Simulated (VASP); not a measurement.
# Ga₈N₇: nudged elastic band

Ga₈N₇, defect, 15 atoms in the cell. PBE, nudged elastic band; PAW potentials Ga_d, N (PBE set).

Path: a N atom hops into a neighbouring N vacancy; Moving images: 1; Length of the hop (Å): 3.169.

## Input

INCAR.step1:
```
PREC     = Normal         # precision mode
ENCUT    = 400            # plane-wave cutoff, eV
EDIFF    = 1E-6           # SCF threshold, eV
ISMEAR   = 0              # smearing method
SIGMA    = 0.05           # smearing width, eV
LREAL    = False          # projectors in reciprocal space
LASPH    = True           # aspherical terms in the spheres
NELM     = 100            # most SCF steps
ALGO     = Normal         # electronic algorithm
LWAVE    = False          # write WAVECAR
LCHARG   = False          # write CHGCAR
ISYM     = 0            
IBRION   = 2              # ionic algorithm
NSW      = 100            # ionic steps
ISIF     = 2              # what is computed and relaxed
EDIFFG   = -0.02          # ionic threshold
POTIM    = 0.5            # step
KPAR     = 8             
```

INCAR.step3, as INCAR.step1 but for:
```
- IBRION = 2
- ISIF = 2
- EDIFFG = -0.02
- POTIM = 0.5
+ IBRION = 1
+ POTIM = 0.3
+ EDIFFG = -0.05
+ SPRING = -5
+ IMAGES = 1
```

KPOINTS:
```
k-points
0
Gamma
  4 4 4
```

00/POSCAR:
```
Ga8N7
1.0
   -4.7700000000      2.7539607840      5.1660000000
    4.7700000000     -2.7539607840      5.1660000000
    1.5900000000      2.7539607840     -5.1660000000
Ga N
8 7
Direct
    0.4239106151      0.5918700471      0.5000072015
    0.9177887886      0.0825419870      0.5000097704
    0.9167510194      0.5830585927      0.0020508615
    0.4146950413      0.0810057350      0.9979528752
    0.3335745744      0.1684113271      0.4999858409
    0.8230413038      0.6679549893      0.4999900627
    0.8248788441      0.1528163719      0.9840507597
    0.3408474265      0.6687451763      0.0159182324
    0.1048770292      0.2715782621      0.4999911787
    0.1048865256      0.7725177049      0.0015820394
    0.6032879056      0.2709402310      0.9984185241
    0.5228296228      0.3581526493      0.5000137013
    0.0186022923      0.8523634852      0.5000034767
    0.0230162235      0.3536902284      0.0001895908
    0.5228461205      0.8535198795      0.9998358849
```

01/POSCAR:
```
Ga8N7
1.0
   -4.7700000000      2.7539607840      5.1660000000
    4.7700000000     -2.7539607840      5.1660000000
    1.5900000000      2.7539607840     -5.1660000000
Ga N
8 7
Direct
    0.3522316398      0.5763544912      0.4993742499
    0.9176069728      0.0711899361      0.5016864152
    0.9198350105      0.5698500430      0.0087974230
    0.4100200517      0.0616026891      0.9907884293
    0.3368401824      0.1624600587      0.5001001279
    0.8552687026      0.6573219323      0.4998132443
    0.8217782760      0.1350198285      0.9838347501
    0.3373971609      0.6499819207      0.0146290878
    0.1001656308      0.2536691018      0.4959498567
    0.1195875885      0.7662476373      0.0180764307
    0.6012542497      0.2486943874      0.9827855018
    0.5813405622      0.5502644353      0.5076623533
    0.0209964032      0.8485030815      0.4963435934
   -0.0082084866      0.3198673030     -0.0379591989
    0.5297193883      0.8581398210      1.0381177352
```

02/POSCAR:
```
Ga8N7
1.0
   -4.7700000000      2.7539607840      5.1660000000
    4.7700000000     -2.7539607840      5.1660000000
    1.5900000000      2.7539607840     -5.1660000000
Ga N
8 7
Direct
    0.4123992867      0.5452642185      0.4999900139
    0.9128557575      0.0557968733      0.4999858097
    0.8972616880      0.5471018308     -0.0159481029
    0.4131892727      0.0630692447      1.0159170262
    0.3363145259      0.1461324109      0.5000073088
    0.8269865828      0.6400111428      0.5000098425
    0.8254501491      0.1369172489      0.9979530493
    0.3275028211      0.6389730465      0.0020506358
    0.1025973646      0.2450515064      0.5000137468
    0.0981345744      0.7452383539      0.0001894793
    0.5979644684      0.2450684256      0.9998361649
    0.5968079053      0.7408243261      0.5000034520
    0.0160226594      0.8270994920      0.4999911315
    0.0153843509      0.3255099329     -0.0015816007
    0.5169619260      0.8271086135      1.0015820430
```

POSCAR.step1:
```
Ga8N7
1.0
   -4.7700000000      2.7539607840      5.1660000000
    4.7700000000     -2.7539607840      5.1660000000
    1.5900000000      2.7539607840     -5.1660000000
Ga N
8 7
Direct
    0.4166666666      0.5833333334      0.5000000000
    0.9166666666      0.0833333334      0.5000000000
    0.9166666666      0.5833333334      0.0000000000
    0.4166666666      0.0833333333      0.0000000000
    0.3333333333      0.1666666667      0.5000000000
    0.8333333333      0.6666666666      0.5000000000
    0.8333333333      0.1666666666      0.0000000000
    0.3333333333      0.6666666666      0.0000000000
    0.1041666667      0.2708333334      0.5000000000
    0.1041666667      0.7708333334      0.0000000000
    0.6041666666      0.2708333334      0.0000000000
    0.5208333333      0.3541666667      0.5000000000
    0.0208333334      0.8541666667      0.5000000000
    0.0208333333      0.3541666666      0.0000000000
    0.5208333333      0.8541666666      0.0000000000
```

POSCAR.step2:
```
Ga8N7
1.0
   -4.7700000000      2.7539607840      5.1660000000
    4.7700000000     -2.7539607840      5.1660000000
    1.5900000000      2.7539607840     -5.1660000000
Ga N
8 7
Direct
    0.4166666666      0.5833333334      0.5000000000
    0.9166666666      0.0833333334      0.5000000000
    0.9166666666      0.5833333334      0.0000000000
    0.4166666666      0.0833333333      0.0000000000
    0.3333333333      0.1666666667      0.5000000000
    0.8333333333      0.6666666666      0.5000000000
    0.8333333333      0.1666666666      0.0000000000
    0.3333333333      0.6666666666      0.0000000000
    0.1041666667      0.2708333334      0.5000000000
    0.1041666667      0.7708333334      0.0000000000
    0.6041666666      0.2708333334      0.0000000000
    0.6041666666      0.7708333334      0.5000000000
    0.0208333334      0.8541666667      0.5000000000
    0.0208333333      0.3541666666      0.0000000000
    0.5208333333      0.8541666666      0.0000000000
```

Commands (each step's output is kept before the next begins):
```
cat potpaw_PBE.64/Ga_d/POTCAR potpaw_PBE.64/N/POTCAR > POTCAR
cp INCAR.step1 INCAR
cp POSCAR.step1 POSCAR
mpirun -np 8 vasp_std > vasp.out
cp POSCAR.step2 POSCAR
mpirun -np 8 vasp_std > vasp.out
# 00 and 02 hold the relaxed ends; the images between are interpolated (pair-distance (IDPP))
cp INCAR.step3 INCAR
mpirun -np 8 vasp_std > vasp.out
```

## Result

- Barrier (eV): 3.443
- Barrier of the reverse step (eV): 3.443
- Energy of the second end over the first (eV): 0.000
- Top of the path (share of its length): 0.55
- Length of the path (Å): 3.48
- Steps of the band: 17
- Ionic steps, all stages: 49
- Electronic steps, all stages: 381

Energy along the relaxed band:

| Image | Distance along the path (Å) | Energy above the first end (eV) | Slope along the path (eV/Å) | Largest force across the path (eV/Å) |
|---|---|---|---|---|
| 0 | 0.000 | 0.000 | relaxed end |  |
| 1 | 1.739 | 3.289 | 1.749 | 0.044 |
| 2 | 3.477 | 0.000 | relaxed end |  |

The cell is GaN (16 atoms) with one N atom missing.

No image sits on the top: the highest one reads 3.289 eV, and the cubic through energies and slopes puts the barrier at 3.443 eV.

The two ends have the same energy within 0.01 eV.

Limits: the cell holds 15 atoms, so the vacancy or interstitial meets its own images and the barrier isn't that of a lone defect.

VASP 6.6.1 took 1639 s on 8 cores (Intel Xeon Platinum 8488C (Sapphire Rapids)), a shared host.
